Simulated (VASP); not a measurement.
Method: PBE GGA, VASP's PBE PAW potentials (set 64) (plane waves; VASP).

VASP input:

INCAR:
```
SYSTEM = Ni
PREC = Accurate; ENCUT = 400; LREAL = .FALSE.
LASPH = .TRUE.; KSPACING = 0.35; KGAMMA = .TRUE.
EDIFF = 1E-6; NELM = 100; ALGO = Normal
LMAXMIX = 4
ISMEAR = 1; SIGMA = 0.1
GGA = PE
ISPIN = 2; MAGMOM = 0.8
ISIF = 2
LWAVE = .FALSE.; LCHARG = .FALSE.; LORBIT = 10
```

**POSCAR**
```
Ni
1
    0.0000000000     1.7414450000     1.7102100000
    1.7413430000     0.0000000000     1.7102100000
    1.7413430000     1.7414450000     0.0000000000
Ni
1
Direct
  0.0000000000   0.0000000000   0.0000000000
```

POTCAR, in this order: Ni (PBE.64 set). Program: vasp_std.

Gaps are read on the run's mesh, which can miss a band edge.

### Question
Estimate the energy per atom (σ→0), cell moment, pressure, band gap (on the k-mesh).

### Answer

- energy per atom (σ→0): -5.463 eV/atom
- cell moment: 0.50 μB
- band gap (on the k-mesh): none (metal, semimetal or under 0.01 eV)
- pressure: 9.12 GPa

OSZICAR:
```
...
DAV:   6    -0.575951814752E+01    0.71440E+00   -0.15544E+01  4735   0.651E+01    0.565E+00
DAV:   7    -0.548253603936E+01    0.27698E+00   -0.25042E+00  4762   0.244E+01    0.201E+00
DAV:   8    -0.546520760603E+01    0.17328E-01   -0.21957E-02  6503   0.175E+00    0.927E-01
DAV:   9    -0.546317729857E+01    0.20303E-02   -0.12268E-03  6548   0.345E-01    0.262E-01
DAV:  10    -0.546260619153E+01    0.57111E-03   -0.78504E-04  6477   0.249E-01    0.464E-02
DAV:  11    -0.546261115192E+01   -0.49604E-05   -0.73106E-06  4780   0.353E-02    0.242E-02
DAV:  12    -0.546261115639E+01   -0.44681E-08   -0.15719E-06  3680   0.142E-02
   1 F= -.54626112E+01 E0= -.54626791E+01  d E =0.203947E-03  mag=     0.5002
```

The compound is Ni in the fcc structure. The cell was not relaxed at this level and is slightly strained away from cubic. The k-mesh is 9 × 9 × 9, against 16 × 16 × 16 in the base run, so the moment and pressure may not be converged. The run is one of a series of settings (KGAMMA = .TRUE., KSPACING = 0.35, KPOINTS file removed against the base run), some of them coarse on purpose.
